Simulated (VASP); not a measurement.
All values below come from PBE GGA, VASP's PBE PAW potentials (set 64) (plane waves; VASP 6.6.1).

Input for VASP

### KPOINTS
```
Regular mesh
0
Gamma
4 6 1
```

**INCAR**
```
# general
SYSTEM   =  BeSe(110) slab
PREC     =  Normal
ENCUT    =  400   # plane-wave cut-off (eV)
LREAL    =  .FALSE.   # projection in real space or not
LASPH    =  .TRUE.   # aspherical one-centre terms

# electronic loop
EDIFF    =  1E-6   # SCF stop (eV)
NELM     =  100   # most electronic steps
NELMIN   =  4
ALGO     =  Normal   # blocked Davidson
LMAXMIX  =  4

# smearing
ISMEAR   =  0   # Gaussian
SIGMA    =  0.05

# functional
GGA      =  PE

# output
LWAVE    =  .FALSE.
LCHARG   =  .FALSE.
LORBIT   =  11   # lm-projected
LVHAR    =  .TRUE.

# other
LDIPOL   =  .TRUE.
IDIPOL   =  3
DIPOL    =  0.5 0.5 0.5
```

File POSCAR:
```
BeSe(110) slab
1
    5.1814118910     0.0000000000     0.0000000000
    0.0000000000     3.6638116301     0.0000000000
    0.0000000000     0.0000000000    29.7760973344
Be Se
8 8
Direct
  0.9399103837   0.0000000000   0.7009413521
  0.5127094039   0.5000000000   0.6565668145
  0.0102423506   0.0000000000   0.5918138656
  0.5112401168   0.5000000000   0.5312173397
  0.0112401168   0.0000000000   0.4687826603
  0.5102423506   0.5000000000   0.4081861344
  0.0127094039   0.0000000000   0.3434331855
  0.4399103837   0.5000000000   0.2990586479
  0.2614044883   0.0000000000   0.6540085471
  0.7455354626   0.5000000000   0.7200391706
  0.2608270674   0.0000000000   0.5305752923
  0.7581307269   0.5000000000   0.5930189694
  0.2581307269   0.0000000000   0.4069810306
  0.7608270674   0.5000000000   0.4694247077
  0.2455354626   0.0000000000   0.2799608294
  0.7614044883   0.5000000000   0.3459914529
```

POTCAR, in this order: Be Se (PBE.64 set). Program: vasp_std. Read from the step before: WAVECAR.

Output of the run:

File OUTCAR:
```
 ion  position               nearest neighbor table
   1  0.940  0.000  0.701-  10 2.17  10 2.17   9 2.17
   2  0.513  0.500  0.657-  10 2.24   9 2.25   9 2.25  12 2.28
   3  0.010  0.000  0.592-  11 2.24  12 2.25  12 2.25   9 2.26
   4  0.511  0.500  0.531-  12 2.24  11 2.24  11 2.24  14 2.25
   5  0.011  0.000  0.469-  13 2.24  14 2.24  14 2.24  11 2.25
   6  0.510  0.500  0.408-  14 2.24  13 2.25  13 2.25  16 2.26
   7  0.013  0.000  0.343-  15 2.24  16 2.25  16 2.25  13 2.28
   8  0.440  0.500  0.299-  15 2.17  15 2.17  16 2.17
   9  0.261  0.000  0.654-   1 2.17   2 2.25   2 2.25   3 2.26
  10  0.746  0.500  0.720-   1 2.17   1 2.17   2 2.24
  11  0.261  0.000  0.531-   3 2.24   4 2.24   4 2.24   5 2.25
  12  0.758  0.500  0.593-   4 2.24   3 2.25   3 2.25   2 2.28
  13  0.258  0.000  0.407-   5 2.24   6 2.25   6 2.25   7 2.28
  14  0.761  0.500  0.469-   6 2.24   5 2.24   5 2.24   4 2.25
  15  0.246  0.000  0.280-   8 2.17   8 2.17   7 2.24
  16  0.761  0.500  0.346-   8 2.17   7 2.25   7 2.25   6 2.26
  LATTYP: Found a simple orthorhombic cell.
 ALAT       =     3.6638116301
 B/A-ratio  =     1.4142135061
 C/A-ratio  =     8.1270819411
 Subroutine PRICEL returns:
 Original cell was already a primitive cell.
 Subroutine GETGRP returns: Found  4 space group operations
The static configuration has the point symmetry C_1h.
...
```

### OSZICAR
```
       N       E                     dE             d eps       ncg     rms          rms(c)
DAV:   1    -0.697014776492E+02   -0.69701E+02   -0.60758E-05  1380   0.661E-02    0.789E-03
DAV:   2    -0.697014702614E+02    0.73878E-05   -0.22147E-05  1179   0.306E-02    0.566E-03
DAV:   3    -0.697014675378E+02    0.27237E-05   -0.10478E-05  1141   0.178E-02    0.294E-03
DAV:   4    -0.697014675744E+02   -0.36581E-07   -0.44454E-06  1032   0.908E-03
   1 F= -.69701468E+02 E0= -.69701468E+02  d E =-.952561E-11
```

### OUTCAR
```
------------------------ aborting loop because EDIFF is reached ----------------------------------------
  FORCE on cell =-STRESS in cart. coord.  units (eV):
  Direction    XX          YY          ZZ          XY          YZ          ZX
  --------------------------------------------------------------------------------------
  Total       -0.7212790     -1.8086087     -0.5113227      0.0000000      0.0000000      0.0000000
  in kB       -2.0443952     -5.1263254     -1.4492944      0.0000000      0.0000000      0.0000000
  external PRESSURE =      -2.8733384 kB  Pullay stress =       0.0000000 kB
  volume of cell :      565.26
      direct lattice vectors                 reciprocal lattice vectors
     5.181411891  0.000000000  0.000000000     0.192997589  0.000000000  0.000000000
     0.000000000  3.663811630  0.000000000     0.000000000  0.272939796  0.000000000
     0.000000000  0.000000000 29.776097334     0.000000000  0.000000000  0.033583985
 POSITION                                       TOTAL-FORCE (eV/Angst)
 -----------------------------------------------------------------------------------
      4.87006      0.00000     20.87130         0.003239      0.000000     -0.005275
      2.65656      1.83191     19.55000        -0.006353      0.000000     -0.002851
      0.05307      0.00000     17.62191         0.002592      0.000000      0.012329
      2.64895      1.83191     15.81758        -0.014015      0.000000     -0.021055
      0.05824      0.00000     13.95852        -0.014015      0.000000      0.021055
      2.64378      1.83191     12.15419         0.002592      0.000000     -0.012329
      0.06585      0.00000     10.22610        -0.006353      0.000000      0.002851
      2.27936      1.83191      8.90480         0.003239      0.000000      0.005275
      1.35444      0.00000     19.47382        -0.000729      0.000000     -0.011318
      3.86293      1.83191     21.43996         0.005704      0.000000     -0.023182
      1.35145      0.00000     15.79846        -0.012936      0.000000     -0.005476
      3.92819      1.83191     17.65779         0.022496      0.000000      0.005927
      1.33748      0.00000     12.11831         0.022496      0.000000     -0.005927
      3.94216      1.83191     13.97764        -0.012936      0.000000      0.005476
      1.27222      0.00000      8.33614         0.005704      0.000000      0.023182
      3.94515      1.83191     10.30228        -0.000729      0.000000      0.011318
 -----------------------------------------------------------------------------------
    total drift:                                0.002113     -0.000000     -0.000001
  FREE ENERGIE OF THE ION-ELECTRON SYSTEM (eV)
  ---------------------------------------------------
  free  energy   TOTEN  =       -69.7014675744 eV

  energy  without entropy=      -69.7014675744  energy(sigma->0) =      -69.70146757

 total charge

# of ion       s       p       d       tot
------------------------------------------
    1        0.404   0.551   0.000   0.955
    2        0.370   0.574   0.000   0.943
    3        0.372   0.581   0.000   0.953
    4        0.374   0.586   0.000   0.960
    5        0.374   0.586   0.000   0.960
    6        0.372   0.581   0.000   0.953
    7        0.370   0.574   0.000   0.943
    8        0.404   0.551   0.000   0.955
    9        1.424   2.515   0.031   3.971
   10        1.439   2.470   0.026   3.935
   11        1.424   2.511   0.030   3.965
   12        1.425   2.504   0.030   3.958
   13        1.425   2.504   0.030   3.958
   14        1.424   2.511   0.030   3.965
   15        1.439   2.470   0.026   3.935
   16        1.424   2.515   0.031   3.971
--------------------------------------------------
tot         14.463  24.584   0.234  39.281
```
(Selected blocks of OUTCAR.)

The cell is a thin slab with vacuum, built from BeSe (zinc blende): (110) face.
